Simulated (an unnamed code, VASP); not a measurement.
# Cross-check of GeCl2 between VASP and the unnamed code, part 2 of 2

One calculation is typed for both programs; each brings its own data sets. How far apart do they land? The cell is generated by rule, not measured, and may not be a known phase. The cell is taken from a series of runs on this material, whose earlier steps may have relaxed, scaled, displaced or heated it; both programs get it as it stands.

VASP 6.6.1 and the unnamed code.

So far. Step 2 (VASP: single point, r2SCAN, pair 1): The run ends at a pressure of 4.25 GPa, with forces up to 0.63 eV/Å. Step 3 (unnamed code: single point, r2SCAN, pair 1): The run ends at a pressure of 4.33 GPa, with forces up to 0.62 eV/Å.

### Step 5. VASP: single point, r2SCAN, pair 2

Level of this step: r2SCAN; plane waves and PAW (Ge_d, Cl); invented cell (VASP).

A single point takes one fixed geometry, so differences don't come from the geometry; what else differs is listed under the comparison.

Contents of INCAR:

```
SYSTEM = GeCl2
PREC = Accurate
ENCUT = 550
EDIFF = 1E-06
NELM = 120
ISMEAR = 0
SIGMA = 0.02
LREAL = .FALSE.
ALGO = Normal
METAGGA = R2SCAN
LASPH = .TRUE.
NBANDS = 69
LORBIT = 11
LWAVE = .FALSE.
LCHARG = .FALSE.
ISIF = 2
GGA_COMPAT = .FALSE.
EFERMI = MIDGAP
LMIXTAU = .TRUE.
KPAR = 2
```

Contents of POSCAR:

```
GeCl2
1.0
    6.3207850091      0.0000000000      0.0000000000
    0.0000000000      6.3207850091      0.0000000000
    0.0000000000      0.0000000000      7.8904741693
Ge Cl
4 8
Direct
    0.9608715155      0.0391284845      0.0000000000
    0.0391284845      0.9608715155      0.5000000000
    0.5391284845      0.5391284845      0.2500000000
    0.4608715155      0.4608715155      0.7500000000
    0.2842384738      0.3130493464      0.9453540281
    0.3130493464      0.2842384738      0.5546459719
    0.6869506536      0.7157615262      0.0546459719
    0.7157615262      0.6869506536      0.4453540281
    0.8130493464      0.2157615262      0.1953540281
    0.7842384738      0.1869506536      0.8046459719
    0.2157615262      0.8130493464      0.3046459719
    0.1869506536      0.7842384738      0.6953540281
```

Contents of KPOINTS:

```
Automatic mesh
0
Gamma
4 4 4
0 0 0
```

The projector-augmented-wave data sets are Ge_d and Cl (PBE family, release 64).

Started as:

```
$ mpirun -np 2 vasp_std
```

Numbers of over 12 decimals in the logs are rounded to 6 here.

Output:

```text
[banner, memory and clock lines left out]
running    2 mpi-ranks, on    1 nodes
[...]
[... a notice as in an earlier step ...]

 LDA part: xc-table for (None), standard interpolation
 POSCAR, INCAR and KPOINTS ok, starting setup
[...]
entering main loop
       N       E                     dE             d eps       ncg     rms          rms(c)
DAV:   1     0.150713126555E+04    0.15071E+04   -0.49185E+04  3417   0.303E+03
DAV:   2     0.232442575349E+03   -0.12747E+04   -0.12042E+04  2564   0.976E+02
DAV:   3    -0.100632472211E+03   -0.33308E+03   -0.31962E+03  2943   0.250E+02
DAV:   4    -0.131563609478E+03   -0.30931E+02   -0.30432E+02  2952   0.910E+01
[...]
DAV:  21    -0.111739508542E+03    0.50567E-06   -0.12848E-05  2794   0.243E-02    0.812E-03
DAV:  22    -0.111739518639E+03   -0.10097E-04   -0.55430E-06  2321   0.150E-02    0.791E-03
DAV:  23    -0.111739518830E+03   -0.19094E-06   -0.78014E-07  1596   0.581E-03
   1 F= -.11173952E+03 E0= -.11173952E+03  d E =0.000000E+00
```

Hardware: 2 MPI ranks of Intel Xeon 6975P-C (Granite Rapids), shared host.

From OUTCAR (step 5):

```text
  Total       14.8100940     14.8100940     29.9082909      0.0000000      0.0000000      0.0000000
  in kB       75.2702326     75.2702326    152.0047077      0.0000000      0.0000000      0.0000000
  external PRESSURE =     100.8483910 kB  Pullay stress =       0.0000000 kB

 POSITION                                       TOTAL-FORCE (eV/Angst)
 -----------------------------------------------------------------------------------
      6.07346      0.24732      0.00000         2.017768     -2.017768     -0.000000
      0.24732      6.07346      3.94524        -2.017768      2.017768     -0.000000
      3.40772      3.40772      1.97262        -2.017768     -2.017768     -0.000000
      2.91307      2.91307      5.91786         2.017768      2.017768     -0.000000
      1.79661      1.97872      7.45929        -1.091214     -0.681616      1.932628
      1.97872      1.79661      4.37642        -0.681616     -1.091214     -1.932628
      4.34207      4.52417      0.43118         0.681616      1.091214     -1.932628
      4.52417      4.34207      3.51405         1.091214      0.681616      1.932628
      5.13911      1.36378      1.54144        -0.681616      1.091214      1.932628
      4.95700      1.18167      6.34904        -1.091214      0.681616     -1.932628
      1.36378      5.13911      2.40380         1.091214     -0.681616     -1.932628
      1.18167      4.95700      5.48667         0.681616     -1.091214      1.932628
 -----------------------------------------------------------------------------------
    total drift:                                0.000000     -0.000000     -0.000000

  FREE ENERGIE OF THE ION-ELECTRON SYSTEM (eV)
  ---------------------------------------------------
  free  energy   TOTEN  =      -111.7395188302 eV

  energy  without entropy=     -111.7395188302  energy(sigma->0) =     -111.73951883

[... 2 parts as in an earlier step ...]

[... 1 further part left out ...]
[key lines of the parts left out:]
E-fermi :   3.2251
```

The run ends at a pressure of 10.08 GPa, with forces up to 2.9 eV/Å.

### Step 6. The unnamed code: single point, r2SCAN, pair 2

The same cell, functional, mesh and smearing now go to the unnamed code, which takes its cutoff from its data sets.

The cell is taken from a series of runs on this material, whose earlier steps may have relaxed, scaled, displaced or heated it; both programs get it as it stands.

Contents of input.yaml:

```yaml
crystal:
  lattice:
    - [6.3207850091, 0.0, 0.0]
    - [0.0, 6.3207850091, 0.0]
    - [0.0, 0.0, 7.8904741693]
  atoms:
    - { symbol: Ge, position: [-0.0391284845, 0.0391284845, 0.0] }
    - { symbol: Ge, position: [0.0391284845, -0.0391284845, 0.5] }
    - { symbol: Ge, position: [0.5391284845, 0.5391284845, 0.25] }
    - { symbol: Ge, position: [0.4608715155, 0.4608715155, 0.75] }
    - { symbol: Cl, position: [0.2842384738, 0.3130493464, -0.0546459719] }
    - { symbol: Cl, position: [0.3130493464, 0.2842384738, 0.5546459719] }
    - { symbol: Cl, position: [0.6869506536, 0.7157615262, 0.0546459719] }
    - { symbol: Cl, position: [0.7157615262, 0.6869506536, 0.4453540281] }
    - { symbol: Cl, position: [0.8130493464, 0.2157615262, 0.1953540281] }
    - { symbol: Cl, position: [0.7842384738, 0.1869506536, 0.8046459719] }
    - { symbol: Cl, position: [0.2157615262, 0.8130493464, 0.3046459719] }
    - { symbol: Cl, position: [0.1869506536, 0.7842384738, 0.6953540281] }
kpoints:
  mp_grid: { grid: [4, 4, 4] }
hamiltonian:
  xc: r2scan
scf:
  occupations: { method: gaussian, width: 0.02 }
output:
  forces: true
  stress: true
  eigenvalues: true
```

Started as:

```
$ dft run input.yaml --threads 8 --pin off --max-ram 14336MiB --backend cpu --events-out ev --progress --plain --runs-dir out
```

Output:

```text
[...]
Crystal: 12 atoms, lattice volume = 315.243 Å³
Basis set: ecut = 500 eV, 8073 PW (Γ), exchange–correlation on 192×192×240 points (64 copies of the dense FFT grid, shifted against one another)
Bands: 68, of which v1, the nominal top of the filled ones, is band 56 counted from 1 (55 counted from 0)
Symmetry: 8 space group operations
[...]
k-points: 18 of 64
[...]
k-point 0: bands = [... 52 lower, 1.1389, 2.1284, 2.1284, 3.9582, 6.3371, 6.5719, 6.5719, 6.7691, ... 5 higher]
  k-point 1: bands = [... 52 lower, 1.3146, 1.7141, 2.8869, 3.9024, 6.3369, 6.5367, 6.7846, 6.8129, ... 5 higher]
  k-point 2: bands = [... 52 lower, 1.5510, 1.5510, 3.5633, 3.5633, 6.4399, 6.4399, 6.8995, 6.8995, ... 5 higher]
  k-point 17: bands = [... 52 lower, 2.4156, 2.4156, 2.4156, 2.4156, 7.0869, 7.0869, 7.0869, 7.0869, ... 5 higher]
[key lines of the parts left out:]
SCF converged after 7 iterations
Free energy (F): -25887.796764 eV
Fermi energy:    5.014334 eV
P = ⅓ Tr σ = 10.1420 GPa (101.420 kbar)
```

It took 14 s on 8 threads of Arm Neoverse N1, shared host; peak memory 1.7 GiB.

The run ends at a pressure of 10.14 GPa, with forces up to 2.8 eV/Å.

### Step 7. Comparison

Both answers:

| quantity | unnamed code | VASP | difference |
| --- | --- | --- | --- |
| pressure (GPa) | 10.14 | 10.08 | +0.06 |
| gap on the k mesh (eV) | 2.112 | 2.110 | +0.003 |

Forces on 7 of the 12 atoms, those with the largest forces and the largest differences (eV/Å; atoms numbered as in POSCAR):

| atom | unnamed code x, y, z | VASP x, y, z |
| --- | --- | --- |
| Ge1 | 2.002, -2.002, 0.000 | 2.018, -2.018, 0.000 |
| Ge2 | -2.002, 2.002, 0.000 | -2.018, 2.018, 0.000 |
| Ge3 | -2.002, -2.002, 0.000 | -2.018, -2.018, 0.000 |
| Ge4 | 2.002, 2.002, 0.000 | 2.018, 2.018, 0.000 |
| Cl5 | -1.087, -0.677, 1.936 | -1.091, -0.682, 1.933 |
| Cl6 | -0.677, -1.087, -1.936 | -0.682, -1.091, -1.933 |
| Cl7 | 0.677, 1.087, -1.936 | 0.682, 1.091, -1.933 |

The forces differ by 8.2 meV/Å r.m.s., which is 0.6 % of the r.m.s. force of 1.450 eV/Å (both taken over all components). A gap on the mesh is an upper bound, since the band edges may lie between its points.

### Step 8. VASP: single point, r2SCAN, pair 3

With cell and atoms fixed, the geometry can't cause a difference; cores, projectors, grids and the points listed under the comparison can.

INCAR is that of step 5.

Contents of POSCAR:

```
GeCl2
1.0
    6.3207850091      0.0000000000      0.0000000000
    0.0000000000      6.3207850091      0.0000000000
    0.0000000000      0.0000000000      7.8904741693
Ge Cl
4 8
Direct
    0.9963701242      0.0036298758      0.0000000000
    0.0036298758      0.9963701242      0.5000000000
    0.5000000000      0.5000000000      0.2500000000
    0.5000000000      0.5000000000      0.7500000000
    0.2973075449      0.2999802753      0.0000000000
    0.2999802753      0.2973075449      0.5000000000
    0.7000197247      0.7026924551      0.0000000000
    0.7026924551      0.7000197247      0.5000000000
    0.7986439101      0.2013560899      0.2449305962
    0.7986439101      0.2013560899      0.7550694038
    0.2013560899      0.7986439101      0.2550694038
    0.2013560899      0.7986439101      0.7449305962
```

KPOINTS is that of step 5.

Started as:

```
$ mpirun -np 2 vasp_std
```

Output:

```text
[... set-up lines as in an earlier step ...]
 entering main loop
       N       E                     dE             d eps       ncg     rms          rms(c)
DAV:   1     0.149454573011E+04    0.14945E+04   -0.50195E+04  4029   0.301E+03
DAV:   2     0.230568910948E+03   -0.12640E+04   -0.11964E+04  2962   0.987E+02
DAV:   3    -0.102270589601E+03   -0.33284E+03   -0.31849E+03  3385   0.248E+02
DAV:   4    -0.134493060426E+03   -0.32222E+02   -0.31564E+02  3484   0.906E+01
[...]
DAV:  22    -0.113369683822E+03    0.27090E-05   -0.17536E-06  2146   0.761E-03    0.282E-03
DAV:  23    -0.113369686154E+03   -0.23326E-05   -0.67015E-07  1807   0.526E-03    0.167E-03
DAV:  24    -0.113369686317E+03   -0.16243E-06   -0.15622E-07  1709   0.290E-03
   1 F= -.11336969E+03 E0= -.11336969E+03  d E =0.000000E+00
```

Hardware: 2 MPI ranks of Intel Xeon 6975P-C (Granite Rapids), shared host.

From OUTCAR (step 8):

```text
  Total       -0.1274452     -0.1274452     -0.1616514     -0.0128498      0.0000000      0.0000000
  in kB       -0.6477222     -0.6477222     -0.8215708     -0.0653071      0.0000000      0.0000000
  external PRESSURE =      -0.7056717 kB  Pullay stress =       0.0000000 kB

 POSITION                                       TOTAL-FORCE (eV/Angst)
 -----------------------------------------------------------------------------------
      6.29784      0.02294      0.00000        -0.069951      0.069951      0.000000
      0.02294      6.29784      3.94524         0.069951     -0.069951      0.000000
      3.16039      3.16039      1.97262         0.000000      0.000000      0.000000
      3.16039      3.16039      5.91786        -0.000000     -0.000000      0.000000
      1.87922      1.89611      0.00000        -0.007621      0.016685      0.000000
      1.89611      1.87922      3.94524         0.016685     -0.007621      0.000000
      4.42467      4.44157      0.00000        -0.016685      0.007621      0.000000
      4.44157      4.42467      3.94524         0.007621     -0.016685      0.000000
      5.04806      1.27273      1.93262        -0.001462      0.001462     -0.055635
      5.04806      1.27273      5.95786        -0.001462      0.001462      0.055635
      1.27273      5.04806      2.01262         0.001462     -0.001462      0.055635
      1.27273      5.04806      5.87786         0.001462     -0.001462     -0.055635
 -----------------------------------------------------------------------------------
    total drift:                                0.000000     -0.000000     -0.000000

  FREE ENERGIE OF THE ION-ELECTRON SYSTEM (eV)
  ---------------------------------------------------
  free  energy   TOTEN  =      -113.3696863167 eV

  energy  without entropy=     -113.3696863167  energy(sigma->0) =     -113.36968632

[... 1 part as in an earlier step ...]

[... 2 further parts left out ...]
[key lines of the parts left out:]
E-fermi :   2.5924
```

The run ends at a pressure of -0.07 GPa, with forces up to 0.099 eV/Å.

### Step 9. The unnamed code: single point, r2SCAN, pair 3

The same cell, functional, mesh and smearing now go to the unnamed code, which takes its cutoff from its data sets.

The cell is taken from a series of runs on this material, whose earlier steps may have relaxed, scaled, displaced or heated it; both programs get it as it stands.

Contents of input.yaml:

```yaml
crystal:
  lattice:
    - [6.3207850091, 0.0, 0.0]
    - [0.0, 6.3207850091, 0.0]
    - [0.0, 0.0, 7.8904741693]
  atoms:
    - { symbol: Ge, position: [-0.0036298758, 0.0036298758, 0.0] }
    - { symbol: Ge, position: [0.0036298758, -0.0036298758, 0.5] }
    - { symbol: Ge, position: [0.5, 0.5, 0.25] }
    - { symbol: Ge, position: [0.5, 0.5, 0.75] }
    - { symbol: Cl, position: [0.2973075449, 0.2999802753, 0.0] }
    - { symbol: Cl, position: [0.2999802753, 0.2973075449, 0.5] }
    - { symbol: Cl, position: [0.7000197247, 0.7026924551, 0.0] }
    - { symbol: Cl, position: [0.7026924551, 0.7000197247, 0.5] }
    - { symbol: Cl, position: [0.7986439101, 0.2013560899, 0.2449305962] }
    - { symbol: Cl, position: [0.7986439101, 0.2013560899, 0.7550694038] }
    - { symbol: Cl, position: [0.2013560899, 0.7986439101, 0.2550694038] }
    - { symbol: Cl, position: [0.2013560899, 0.7986439101, 0.7449305962] }
kpoints:
  mp_grid: { grid: [4, 4, 4] }
hamiltonian:
  xc: r2scan
scf:
  occupations: { method: gaussian, width: 0.02 }
output:
  forces: true
  stress: true
  eigenvalues: true
```

Started as:

```
$ dft run input.yaml --threads 8 --pin off --max-ram 14336MiB --backend cpu --events-out ev --progress --plain --runs-dir out
```

Output:

```text
[...]
Crystal: 12 atoms, lattice volume = 315.243 Å³
Basis set: ecut = 500 eV, 8073 PW (Γ), exchange–correlation on 192×192×240 points (64 copies of the dense FFT grid, shifted against one another)
Bands: 68, of which v1, the nominal top of the filled ones, is band 56 counted from 1 (55 counted from 0)
Symmetry: 8 space group operations
[...]
k-points: 21 of 64
[...]
k-point 0: bands = [... 52 lower, 1.6225, 2.3597, 2.3655, 3.1580, 5.6756, 5.6902, 6.3327, 7.5522, ... 5 higher]
  k-point 1: bands = [... 52 lower, 1.5610, 1.9115, 2.9092, 3.2890, 6.0616, 6.0716, 6.3440, 7.1670, ... 5 higher]
  k-point 2: bands = [... 52 lower, 1.5770, 1.5770, 3.2988, 3.2988, 6.5780, 6.5780, 6.8041, 6.8041, ... 5 higher]
  k-point 20: bands = [... 52 lower, 2.1802, 2.1802, 2.1850, 2.1850, 7.1443, 7.1443, 7.1483, 7.1483, ... 5 higher]
[key lines of the parts left out:]
SCF converged after 7 iterations
Free energy (F): -25889.440617 eV
Fermi energy:    4.398245 eV
P = ⅓ Tr σ = 0.0316 GPa (0.316 kbar)
```

It took 13 s on 8 threads of Arm Neoverse N1, shared host; peak memory 2.2 GiB.

The run ends at a pressure of 0.03 GPa, with forces up to 0.091 eV/Å.

### Step 10. Differences

Both answers:

| quantity | unnamed code | VASP | difference |
| --- | --- | --- | --- |
| pressure (GPa) | 0.03 | -0.07 | +0.10 |
| gap on the k mesh (eV) | 2.199 | 2.208 | -0.009 |

Forces on 7 of the 12 atoms, those with the largest forces and the largest differences (eV/Å; atoms numbered as in POSCAR):

| atom | unnamed code x, y, z | VASP x, y, z |
| --- | --- | --- |
| Ge1 | -0.065, 0.065, 0.000 | -0.070, 0.070, 0.000 |
| Ge2 | 0.065, -0.065, 0.000 | 0.070, -0.070, 0.000 |
| Cl6 | 0.015, -0.009, 0.000 | 0.017, -0.008, 0.000 |
| Cl9 | -0.003, 0.003, -0.055 | -0.001, 0.001, -0.056 |
| Cl10 | -0.003, 0.003, 0.055 | -0.001, 0.001, 0.056 |
| Cl11 | 0.003, -0.003, 0.055 | 0.001, -0.001, 0.056 |
| Cl12 | 0.003, -0.003, -0.055 | 0.001, -0.001, -0.056 |

The forces differ by 2.0 meV/Å r.m.s., which is 6.6 % of the r.m.s. force of 0.030 eV/Å (both taken over all components). A gap on the mesh is an upper bound, since the band edges may lie between its points.

### Step 11. Summary of results

```yaml
r_m_s_force_difference_single_point_r2scan_pair_1: 1.0 % of the r.m.s. force
r_m_s_force_difference_single_point_r2scan_pair_2: 0.57 % of the r.m.s. force
r_m_s_force_difference_single_point_r2scan_pair_3: 2 meV/Å
```

What this shows: The r.m.s. force difference is 1.0 % of the r.m.s. force (single point, r2SCAN, pair 1), within the 3 % picked in this series as the mark of a large difference. Such differences can come from data sets, numerical settings and the points named under the comparisons, not from the functional's error against experiment.

[Lines on the potential files, build, host, timing and source positions are cut from VASP's logs without a mark.]

[Logs are printed without paths, hosts, clocks, repeated set-up lines and the standing remarks that a program may print on its own settings, such as how far it seeks lower states.]

[Hosts, paths, dates, database ids (printed as entryN), source tags and the programs' standing remarks are cut or masked in the printed files.]

[VASP runs that did not converge can be left out without a line of their own.]
